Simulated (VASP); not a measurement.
Consider the following.

```
CELL_PARAMETERS angstrom
      3.96610     0.00000     0.00000
      0.00000     3.96610     0.00000
      0.00000     0.00000     4.07731
ATOMIC_POSITIONS crystal
  Ba 0.00000 0.00000 0.00389
  Ti 0.50000 0.50000 0.52057
  O  0.50000 0.50000 0.97100
  O  0.00000 0.50000 0.48427
  O  0.50000 0.00000 0.48427
```

The numbers are results of PBEsol GGA, VASP's PBE PAW potentials (set 64) (plane waves; VASP), not measurements. Numerical set-up: 600 eV cut-off, 8×8×8 Γ-centred mesh, Gaussian smearing of 0.050 eV, potentials Ba_sv Ti_sv O.

Unless said otherwise, spin-orbit coupling is left out, though it shifts the bands of the heavy elements here.

Each row applies one change to this cell, which was relaxed at other settings and keeps the small stress of the first row; at a fixed cut-off the stress holds a Pulay part, so it need not integrate to ΔE exactly. Stress is in GPa, positive when the cell is compressed; gaps are those on the k-mesh, and 0.00 means metallic.

```tsv
change	ΔE (meV/atom)	σxx	σyy	σzz	largest shear component, with its sign (GPa)	largest force (eV/Å)	gap (eV)
none	0.0	-0.15	-0.15	-0.23	0.00	0.015	1.77
isotropic strain of +0.5 % with the ions relaxed	1.2	-2.57	-2.57	-1.81	0.00	0.002	1.75
isotropic strain of -0.5 % with the ions relaxed	1.5	2.45	2.45	1.31	0.00	0.003	1.78
isotropic strain of -1.0 % with the ions relaxed	[?]	[?]	[?]	[?]	[?]	[?]	[?]
isotropic strain of -2.0 % with the ions relaxed	[?]	[?]	[?]	[?]	[?]	[?]	[?]
isotropic strain of +2.5 % with the ions relaxed	29.0	-10.44	-10.44	-6.37	0.00	0.001	1.68
isotropic strain of -2.5 % with the ions relaxed	37.5	15.25	15.25	9.83	0.00	0.001	1.85
isotropic strain of +3.0 % with the ions relaxed	41.0	-12.02	-12.02	-7.23	0.00	0.001	1.67
isotropic strain of -3.0 % with the ions relaxed	55.1	19.12	19.12	12.57	0.00	0.002	1.87
```

**Question.** Fill in the missing entries.

**Answer.** 
- isotropic strain of -1.0 % with the ions relaxed, ΔE (meV/atom): 5.7
- isotropic strain of -1.0 % with the ions relaxed, σxx: 5.29
- isotropic strain of -1.0 % with the ions relaxed, σyy: 5.29
- isotropic strain of -1.0 % with the ions relaxed, σzz: 3.12
- isotropic strain of -1.0 % with the ions relaxed, largest shear component, with its sign (GPa): 0.00
- isotropic strain of -1.0 % with the ions relaxed, largest force (eV/Å): 0.001
- isotropic strain of -1.0 % with the ions relaxed, gap (eV): 1.80
- isotropic strain of -2.0 % with the ions relaxed, ΔE (meV/atom): 23.6
- isotropic strain of -2.0 % with the ions relaxed, σxx: 11.66
- isotropic strain of -2.0 % with the ions relaxed, σyy: 11.66
- isotropic strain of -2.0 % with the ions relaxed, σzz: 7.35
- isotropic strain of -2.0 % with the ions relaxed, largest shear component, with its sign (GPa): 0.00
- isotropic strain of -2.0 % with the ions relaxed, largest force (eV/Å): 0.004
- isotropic strain of -2.0 % with the ions relaxed, gap (eV): 1.83

Failed runs are left out, and for metals the shear rows, which the mesh's noise covers.

The compound is BaTiO3 in the tetragonal perovskite structure.
